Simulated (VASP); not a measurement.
Output of a VASP run:

OSZICAR:
```
       N       E                     dE             d eps       ncg     rms          rms(c)
DAV:   1    -0.985413817088E+01   -0.98541E+01   -0.95015E-01   424   0.697E+00    0.942E+00
DAV:   2    -0.985921443574E+01   -0.50763E-02   -0.24580E-02   588   0.120E+00    0.587E+00
DAV:   3    -0.985823675499E+01    0.97768E-03   -0.11459E-03   464   0.280E-01    0.349E+00
DAV:   4    -0.985787898158E+01    0.35777E-03   -0.49588E-04   480   0.154E-01    0.207E+00
DAV:   5    -0.985779443766E+01    0.84544E-04   -0.20594E-04   596   0.895E-02    0.124E+00
DAV:   6    -0.985777171686E+01    0.22721E-04   -0.40593E-05   564   0.414E-02    0.734E-01
DAV:   7    -0.985776572853E+01    0.59883E-05   -0.11714E-05   568   0.219E-02    0.436E-01
DAV:   8    -0.985776404533E+01    0.16832E-05   -0.25830E-06   468   0.108E-02    0.257E-01
DAV:   9    -0.985776399133E+01    0.54009E-07   -0.68488E-07   308   0.629E-03
   1 F= -.98577640E+01 E0= -.98577640E+01  d E =-.116444E-12
       N       E                     dE             ncg
```

File OUTCAR:
```
------------------------ aborting loop because EDIFF is reached ----------------------------------------
  FORCE on cell =-STRESS in cart. coord.  units (eV):
  Direction    XX          YY          ZZ          XY          YZ          ZX
  --------------------------------------------------------------------------------------
  Total       -0.7455870     -0.7455870     -0.7455870     -0.0000000      0.0000000      0.0000000
  in kB      -15.7111302    -15.7111302    -15.7111302     -0.0000000      0.0000000      0.0000000
  external PRESSURE =     -15.7111302 kB  Pullay stress =       0.0000000 kB
  volume of cell :       76.03
      direct lattice vectors                 reciprocal lattice vectors
     0.000000000  3.362460235  3.362460235    -0.148700643  0.148700643  0.148700643
     3.362460235  0.000000000  3.362460235     0.148700643 -0.148700643  0.148700643
     3.362460235  3.362460235  0.000000000     0.148700643  0.148700643 -0.148700643
 POSITION                                       TOTAL-FORCE (eV/Angst)
 -----------------------------------------------------------------------------------
      0.00000      0.00000      0.00000        -0.000000      0.000000     -0.000000
      3.36246      3.36246      3.36246         0.000000     -0.000000      0.000000
 -----------------------------------------------------------------------------------
    total drift:                               -0.000005     -0.000008     -0.000008
  FREE ENERGIE OF THE ION-ELECTRON SYSTEM (eV)
  ---------------------------------------------------
  free  energy   TOTEN  =        -9.8577639913 eV

  energy  without entropy=       -9.8577639913  energy(sigma->0) =       -9.85776399

  exchange ACFDT corr.  =         0.00000000  see jH, gK, PRB 81, 115126
```
(Selected blocks of OUTCAR.)

**POSCAR**
```
SrTe
1
    0.0000000000     3.3624602352     3.3624602352
    3.3624602352     0.0000000000     3.3624602352
    3.3624602352     3.3624602352     0.0000000000
Sr Te
1 1
Direct
  0.0000000000   0.0000000000   0.0000000000
  0.5000000000   0.5000000000   0.5000000000
```

Task: Reconstruct the remaining input files.

Result: This is not unique; one that fits is the input of the run itself, HSEsol screened hybrid, plane waves, VASP's PBE PAW potentials (set 64).

### KPOINTS_OPT
```
named points and PBE's band edges
8
Reciprocal
  0.000000   0.000000   0.000000 1 ! GAMMA
  0.500000   0.000000   0.500000 1 ! X
  0.500000   0.500000   0.500000 1 ! L
  0.500000   0.250000   0.750000 1 ! W
  0.375000   0.375000   0.750000 1 ! K
  0.625000   0.250000   0.625000 1 ! U
  0.035710   0.000000   0.035710 1 ! near an edge
  0.464290   0.000000   0.464290 1 ! near an edge
```

File KPOINTS:
```
Automatic mesh
0
Gamma
6 6 6
0 0 0
```

**INCAR**
```
GGA = PS   ! PBEsol
LASPH = .True.   ! aspherical one-centre terms
NELM = 60   ! most electronic steps
ENCUT = 520
SYSTEM = SrTe
SIGMA = 0.05
AEXX = 0.25
LMAXMIX = 4
PRECFOCK = Fast
LCHARG = .False.
LREAL = .False.   ! projection in real space or not
HFSCREEN = 0.2   ! 1/Angstrom
LHFCALC = .True.
PREC = Accurate
ISYM = 3
ISMEAR = 0   ! Gaussian
LWAVE = .False.
ISIF = 2
EDIFF = 1E-6
ALGO = Normal   ! blocked Davidson
```

POTCAR, in this order: Sr_sv Te (PBE.64 set). Program: vasp_std. Read from the step before: WAVECAR.

The compound is SrTe in the rock salt structure. It was relaxed first.
